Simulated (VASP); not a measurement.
# ScPt (Pm-3m) in VASP: notebook

ScPt is run at these levels: PBEsol; tasks: single point.

All numbers are computed with VASP 6.6.1; they aren't measurements. Logs are shortened: lines on timing, memory, paths and dates and some standing lists are left out, and cuts for length are marked.

## (1) The cell of the first run

It takes space group Pm-3m (No. 221, cubic). Conventional cell: a = 3.218 Å, b = 3.218 Å, c = 3.218 Å, α = 90.00°, β = 90.00°, γ = 90.00°. Sc (site symmetry m-3m) has 8 Pt at 2.79 Å and 6 Sc at 3.22 Å within 3.7 Å. Pt (site symmetry m-3m) has 8 Sc at 2.79 Å and 6 Pt at 3.22 Å within 3.7 Å.

## (2) Single point, PBEsol (volume scaled by 0.960)

Contents of INCAR:

```
PREC = Accurate ; ENCUT = 520
EDIFF = 1E-6 ; ISMEAR = 0
SIGMA = 0.05 ; LREAL = False
LASPH = True ; NELM = 60
ALGO = Normal ; ISIF = 2
LWAVE = False ; LCHARG = False
GGA = PS ; NBANDS = 18
```

Contents of KPOINTS:

```
regular mesh
0
Gamma
  10 10 10
```

Contents of POSCAR:

```
ScPt
1.0
    3.2176892831      0.0000000000      0.0000000000
    0.0000000000      3.2176892831      0.0000000000
    0.0000000000      0.0000000000      3.2176892831
Sc Pt
1 1
Direct
    0.0000000000      0.0000000000      0.0000000000
    0.5000000000      0.5000000000      0.5000000000
```

Potentials or basis: VASP PAW PBE potentials, release 64 (Sc_sv, Pt).

Run with:

```sh
$ cat potpaw_PBE.64/Sc_sv/POTCAR potpaw_PBE.64/Pt/POTCAR > POTCAR
$ mpirun -np 1 vasp_std > vasp.out
```

OUTCAR:

```text
PREC = Accurate
   ENCUT = 520
   EDIFF = 1E-6
   ISMEAR = 0
   LREAL = False
   LASPH = True
   NELM = 60
   ISIF = 2
   GGA = PS

 ion  position               nearest neighbor table
   1  0.000  0.000  0.000-   2 2.79   2 2.79   2 2.79   2 2.79   2 2.79   2 2.79   2 2.79   2 2.79

   2  0.500  0.500  0.500-   1 2.79   1 2.79   1 2.79   1 2.79   1 2.79   1 2.79   1 2.79   1 2.79

  LATTYP: Found a simple cubic cell.
 ALAT       =     3.2176892831

  Lattice vectors:

 A1 = (   3.2176892831,   0.0000000000,   0.0000000000)
 A2 = (   0.0000000000,   3.2176892831,   0.0000000000)
 A3 = (   0.0000000000,   0.0000000000,   3.2176892831)

Analysis of symmetry for initial positions (statically):
=====================================================================
 Subroutine PRICEL returns:
 Original cell was already a primitive cell.

 Routine SETGRP: Setting up the symmetry group for a
 simple cubic supercell.

 Subroutine GETGRP returns: Found 48 space group operations
 (whereof 48 operations were pure point group operations)
 out of a pool of 48 trial point group operations.

The static configuration has the point symmetry O_h .

Analysis of symmetry for dynamics (positions and initial velocities):
=====================================================================
 Subroutine PRICEL returns:
 Original cell was already a primitive cell.

 Routine SETGRP: Setting up the symmetry group for a
 simple cubic supercell.

 Subroutine GETGRP returns: Found 48 space group operations
 (whereof 48 operations were pure point group operations)
 out of a pool of 48 trial point group operations.

The dynamic configuration has the point symmetry O_h .

 Subroutine INISYM returns: Found 48 space group operations
 (whereof 48 operations are pure point group operations),
 and found     1 'primitive' translations

----------------------------------------------------------------------------------------

                                     Primitive cell

  volume of cell :      33.3144

  direct lattice vectors                    reciprocal lattice vectors
     3.217689283  0.000000000  0.000000000     0.310782028  0.000000000  0.000000000
     0.000000000  3.217689283  0.000000000     0.000000000  0.310782028  0.000000000
     0.000000000  0.000000000  3.217689283     0.000000000  0.000000000  0.310782028

  length of vectors
     3.217689283  3.217689283  3.217689283     0.310782028  0.310782028  0.310782028

  position of ions in fractional coordinates (direct lattice)
     0.000000000  0.000000000  0.000000000
     0.500000000  0.500000000  0.500000000

  ion indices of the primitive-cell ions
   primitive index   ion index
                 1           1
                 2           2

----------------------------------------------------------------------------------------

 KPOINTS: regular mesh

Automatic generation of k-mesh.
 Grid dimensions read from file:
 generate k-points for:   10   10   10

 Generating k-lattice:

  Cartesian coordinates                     Fractional coordinates (reciprocal lattice)
     0.031078203  0.000000000  0.000000000     0.100000000  0.000000000  0.000000000
     0.000000000  0.031078203  0.000000000     0.000000000  0.100000000  0.000000000
     0.000000000  0.000000000  0.031078203     0.000000000  0.000000000  0.100000000

  Length of vectors
     0.031078203  0.031078203  0.031078203

  Shift w.r.t. Gamma in fractional coordinates (k-lattice)
     0.000000000  0.000000000  0.000000000

 Subroutine IBZKPT returns following result:
 ===========================================

 Found     56 irreducible k-points:

 Following reciprocal coordinates:
            Coordinates               Weight
  0.000000  0.000000  0.000000      1.000000
  0.100000  0.000000  0.000000      6.000000
  0.200000  0.000000  0.000000      6.000000
  0.300000  0.000000  0.000000      6.000000
  0.400000  0.000000  0.000000      6.000000
  0.500000  0.000000  0.000000      3.000000
[... 16 lines left out ...]
  0.200000  0.100000  0.100000     24.000000
  0.300000  0.100000  0.100000     24.000000
 [... further k-points ...]
   k-points           NKPTS =     56   k-points in BZ     NKDIM =     56   number of bands    NBANDS=     18
   number of dos      NEDOS =    301   number of ions     NIONS =      2
   total plane-waves  NPLWV =  13824
   dimension x,y,z NGX =    24 NGY =   24 NGZ =   24
   dimension x,y,z NGXF=    48 NGYF=   48 NGZF=   48
   ions per type =               1   1
   NGX,Y,Z   is equivalent  to a cutoff of  12.40, 12.40, 12.40 a.u.
   NGXF,Y,Z  is equivalent  to a cutoff of  24.80, 24.80, 24.80 a.u.
 SYSTEM =  unknown system
   PREC   = accura    normal or accurate (medium, high low for compatibility)
   ISTART =      0    job   : 0-new  1-cont  2-samecut
   ICHARG =      2    charge: 1-file 2-atom 10-const
   ISPIN  =      1    spin polarized calculation?
   LNONCOLLINEAR =      F non collinear calculations
   LSORBIT =      F    spin-orbit coupling
   LASPH  =      T    aspherical Exc in radial PAW
   ENCUT  =  520.0 eV  38.22 Ry    6.18 a.u.   5.98  5.98  5.98*2*pi/ulx,y,z
   NELM   =     60;   NELMIN=  2; NELMDL= -5     # of ELM steps
   EDIFF  = 0.1E-05   stopping-criterion for ELM
   LREAL  =      F    real-space projection
   EDIFFG = 0.1E-04   stopping-criterion for IOM
   NSW    =      0    number of steps for IOM
   IBRION =     -1    ionic relax: 0-MD 1-quasi-New 2-CG
   NFREE  =      0    steps in history (QN), initial steepest desc. (CG)
   ISIF   =      2    stress and relaxation
   ISYM   =      2    0-nonsym 1-usesym 2-fastsym
   POTIM  = 0.5000    time-step for ionic-motion
   TEBEG  =    0.0;   TEEND  =   0.0 temperature during run
   PSTRESS=    0.0 pullay stress
   NELECT =      21.0000    total number of electrons
   NUPDOWN=      -1.0000    fix difference up-down
   EMIN   =  10.00;   EMAX   =-10.00  energy-range for DOS
   EFERMI =   0.00;   METHOD = LEGACY
   ISMEAR =     0;   SIGMA  =   0.05  broadening in eV -4-tet -1-fermi 0-gaus
   EFERMI_NEDOS =   21; number of points for ismear=-14 and -15
   IALGO  =     38    algorithm
   IMIX   =      4    mixing-type and parameters
     AMIX     =   0.40;   BMIX     =  1.00
     AMIX_MAG =   1.60;   BMIX_MAG =  1.00
  volume/ion in A,a.u.               =      16.66       112.41
  Fermi-wavevector in a.u.,A,eV,Ry     =   1.403688  2.652585 26.808091  1.970339
  Thomas-Fermi vector in A             =   2.526325
   LORBIT       =      0    0 simple, 1 ext, 2 COOP (PROOUT), +10 PAW based schemes
   GGA     = PS    functional components
   LHFCALC =     F    Hartree Fock is set to
   AEXX    =    0.0000 exact exchange contribution
   IVDW    =     0    specifies the selected vdW correction
   LEPSILON=     F    determine dielectric tensor
   LRPA    =     F    only Hartree local field effects (RPA)
 non-spin polarized calculation
 Gauss-broadening in eV      SIGMA  =   0.05
  energy-cutoff  :      520.00
  volume of cell :       33.31
 maximum number of plane-waves:       916
 NGX is ok and might be reduce to    24
   NGX = 11   NGY = 11   NGZ = 11

 number of electron      21.0000005 magnetization

 Free energy of the ion-electron system (eV)
  ---------------------------------------------------
  ext. energy  EPLUGINS =         0.00000000
  ---------------------------------------------------
  free energy    TOTEN  =       -15.92690132 eV

  energy without entropy =      -15.92537433  energy(sigma->0) =      -15.92613783

 E-fermi :   8.5236     XC(G=0): -12.3725

 val. band max:        8.5133043180   @ k =   0.5000   0.5000   0.1000
 cond. band min:       8.5264108662   @ k =   0.5000   0.1000   0.0000
 fundamental gap:      0.0131065481
 Fermi energy:         8.5236482280

 k-point     1 :       0.0000    0.0000    0.0000
  band No.  band energies     occupation
      1     -40.9822      2.00000
      2     -19.6020      2.00000
      3     -19.6020      2.00000
      4     -19.6020      2.00000
      5       0.0634      2.00000
      6       2.9018      2.00000
[... 10 lines left out ...]
     17      16.0335      0.00000
     18      16.0335      0.00000

 k-point     2 :       0.1000    0.0000    0.0000
  band No.  band energies     occupation
      1     -40.9794      2.00000
      2     -19.6309      2.00000
      3     -19.6007      2.00000
      4     -19.6007      2.00000
      5       0.2565      2.00000
      6       2.9718      2.00000
[... 10 lines left out ...]
     17      16.6754      0.00000
     18      16.6754      0.00000

 k-point     3 :       0.2000    0.0000    0.0000
  band No.  band energies     occupation
      1     -40.9722      2.00000
      2     -19.7059      2.00000
      3     -19.5973      2.00000
      4     -19.5973      2.00000
      5       0.8041      2.00000
      6       3.1680      2.00000
[... 10 lines left out ...]
     17      18.1342      0.00000
     18      18.1342      0.00000

 k-point     4 :       0.3000    0.0000    0.0000
  band No.  band energies     occupation
      1     -40.9632      2.00000
      2     -19.7972      2.00000
      3     -19.5931      2.00000
      4     -19.5931      2.00000
      5       1.5905      2.00000
      6       3.4434      2.00000
[... 375 lines left out ...]
      4     -19.6237      2.00000
      5       0.6278      2.00000
      6       3.1908      2.00000
[... 10 lines left out ...]
     17      16.3412      0.00000
     18      16.4360      0.00000

 k-point    23 :       0.2000    0.1000    0.1000
  band No.  band energies     occupation
      1     -40.9671      2.00000
      2     -19.7009      2.00000
      3     -19.6237      2.00000
      4     -19.6202      2.00000
      5       1.1440      2.00000
      6       3.3628      2.00000
[... 10 lines left out ...]
     17      17.3243      0.00000
     18      17.7084      0.00000

 k-point    24 :       0.3000    0.1000    0.1000
  band No.  band energies     occupation
      1     -40.9584      2.00000
      2     -19.7890      2.00000
      3     -19.6164      2.00000
      4     -19.6160      2.00000
      5       1.8707      2.00000
      6       3.6025      2.00000
[... 10 lines left out ...]
     17      18.5305      0.00000
     18      19.3257      0.00000

 [... further k-points ...]
[... 5 lines left out ...]
  --------------------------------------------------------------------------------------
  -------------------------------------------------------------------------------------
  Total        1.4130444      1.4130444      1.4130444     -0.0000000      0.0000000     -0.0000000
  in kB       67.9569811     67.9569811     67.9569811     -0.0000000      0.0000000     -0.0000000
  external PRESSURE =      67.9569811 kB  Pullay stress =       0.0000000 kB

 VOLUME and BASIS-vectors are now :
 -----------------------------------------------------------------------------
  energy-cutoff  :      520.00
  volume of cell :       33.31
      direct lattice vectors                 reciprocal lattice vectors
     3.217689283  0.000000000  0.000000000     0.310782028  0.000000000  0.000000000
     0.000000000  3.217689283  0.000000000     0.000000000  0.310782028  0.000000000
     0.000000000  0.000000000  3.217689283     0.000000000  0.000000000  0.310782028

 POSITION                                       TOTAL-FORCE (eV/Angst)
 -----------------------------------------------------------------------------------
      0.00000      0.00000      0.00000         0.000000      0.000000      0.000000
      1.60884      1.60884      1.60884         0.000000      0.000000      0.000000
 -----------------------------------------------------------------------------------
    total drift:                                0.000000      0.000000     -0.000000

  FREE ENERGIE OF THE ION-ELECTRON SYSTEM (eV)
  ---------------------------------------------------
  free  energy   TOTEN  =       -15.9269013232 eV

  energy  without entropy=      -15.9253743313  energy(sigma->0) =      -15.92613783
```

It took 17 s on 1 thread of Intel Xeon Platinum 8488C (Sapphire Rapids), shared host; peak memory 0.16 GiB.

Results:

- Free energy: -15.9269 eV
- Pressure: 6.8 GPa

Caveat: the cell differs from its parent crystal (volume scaled by 0.960); the PAW data sets were made with another functional, which shifts forces and pressure a little; spin-orbit coupling is left out, which moves the levels of the heavy elements.

## (3) Single point, PBEsol (volume scaled by 0.980)

Contents of INCAR:

```
SYSTEM = ScPt
PREC = Accurate
ENCUT = 520
EDIFF = 1E-6
ISMEAR = 0
SIGMA = 0.05
LREAL = .FALSE.
LASPH = .TRUE.
NELM = 100
ALGO = Normal
ISIF = 2
LWAVE = .FALSE.
LCHARG = .FALSE.
GGA = PS
NBANDS = 18
```

Contents of KPOINTS:

```
Automatic mesh
0
G
  10 10 10
  0 0 0
```

Contents of POSCAR:

```
ScPt
1.0
    3.2398809450      0.0000000000      0.0000000000
    0.0000000000      3.2398809450      0.0000000000
    0.0000000000      0.0000000000      3.2398809450
Sc Pt
1 1
Direct
    0.0000000000      0.0000000000      0.0000000000
    0.5000000000      0.5000000000      0.5000000000
```

Potentials or basis: VASP PAW PBE potentials, release 64 (Sc_sv, Pt).

Run with:

```sh
$ cat potpaw_PBE.64/Sc_sv/POTCAR potpaw_PBE.64/Pt/POTCAR > POTCAR
$ mpirun -np 1 vasp_std > vasp.out
```

It took 17 s on 1 thread of Intel Xeon Platinum 8488C (Sapphire Rapids), shared host; peak memory 0.16 GiB.

The run converged. Its results:

| Quantity | Value |
| --- | --- |
| Free energy | -15.9490 eV |
| Pressure | 3.3 GPa |

Levels at points of the mesh, in eV from the Fermi level:
```tsv
k point	band 8	band 9	band 10	band 11	band 12	band 13
(0.00, 0.00, 0.00)	-2.96	-2.96	-2.96	1.46	1.46	3.56
(0.50, 0.00, 0.00)	-3.36	-3.36	-2.54	-0.93	-0.21	1.17
(0.50, 0.50, 0.00)	-4.06	-1.66	-0.85	0.24	0.24	1.99
(0.50, 0.50, 0.50)	-1.60	-1.60	-1.53	-1.53	-1.53	3.16
```

Caveat: the cell differs from its parent crystal (volume scaled by 0.980); the PAW data sets were made with another functional, which shifts forces and pressure a little; spin-orbit coupling is left out, which moves the levels of the heavy elements.

## (4) Single point, PBEsol

This run uses another cell than the first one, of 17.35 Å³/atom, 1.042 times its volume.

Contents of INCAR:

```
SYSTEM = ScPt
PREC     = Accurate       ! precision mode
ENCUT    = 520            ! plane-wave cutoff, eV
EDIFF    = 1E-6           ! SCF threshold, eV
ISMEAR   = 0              ! smearing method
SIGMA    = 0.05           ! smearing width, eV
LREAL    = .FALSE.        ! projectors in reciprocal space
LASPH    = .TRUE.         ! aspherical terms in the spheres
NELM     = 80             ! most SCF steps
ALGO     = Normal         ! electronic algorithm
ISIF     = 2              ! what is computed and relaxed
LWAVE    = .FALSE.        ! write WAVECAR
LCHARG   = .FALSE.        ! write CHGCAR
GGA      = PS             ! functional
NBANDS   = 18             ! bands
```

KPOINTS is that of step 3.

Contents of POSCAR:

```
ScPt
1.0
    3.2617726965      0.0000000000      0.0000000000
    0.0000000000      3.2617726965      0.0000000000
    0.0000000000      0.0000000000      3.2617726965
Sc Pt
1 1
Direct
    0.0000000000      0.0000000000      0.0000000000
    0.5000000000      0.5000000000      0.5000000000
```

Run with:

```sh
$ cat potpaw_PBE.64/Sc_sv/POTCAR potpaw_PBE.64/Pt/POTCAR > POTCAR
$ mpirun -np 1 vasp_std > vasp.out
```

It took 17 s on 1 thread of Intel Xeon Platinum 8488C (Sapphire Rapids), shared host; peak memory 0.16 GiB.

It converged, with:

* Free energy: -15.9566 eV
* Pressure: 0.1 GPa

Levels at points of the mesh, in eV from the Fermi level:
```tsv
k point	band 8	band 9	band 10	band 11	band 12	band 13
(0.00, 0.00, 0.00)	-2.90	-2.90	-2.90	1.43	1.43	3.48
(0.50, 0.00, 0.00)	-3.29	-3.29	-2.49	-0.94	-0.17	1.16
(0.50, 0.50, 0.00)	-3.96	-1.64	-0.85	0.23	0.23	1.95
(0.50, 0.50, 0.50)	-1.58	-1.58	-1.47	-1.47	-1.47	3.05
```

Caveat: the PAW data sets were made with another functional, which shifts forces and pressure a little; spin-orbit coupling is left out, which moves the levels of the heavy elements.

## (5) Overview

```csv
cell,gap on the mesh (eV),pressure (GPa)
"a = 3.218 Å, 2 atoms",none,6.8
"a = 3.240 Å, 2 atoms",none,3.3
"a = 3.262 Å, 2 atoms",none,0.1
```

Alike in all rows: task single point; level PBEsol; potentials or basis VASP PAW PBE potentials, release 64 (Sc_sv, Pt); no spin polarisation; k mesh 10 × 10 × 10; cutoff (eV) 520; smearing gaussian 0.05 eV.

Caveats: the PAW data sets were made with another functional, which shifts forces and pressure a little; spin-orbit coupling is left out, which moves the levels of the heavy elements.

Total energies depend on the potentials used, so only differences within one code and one set of settings carry meaning.
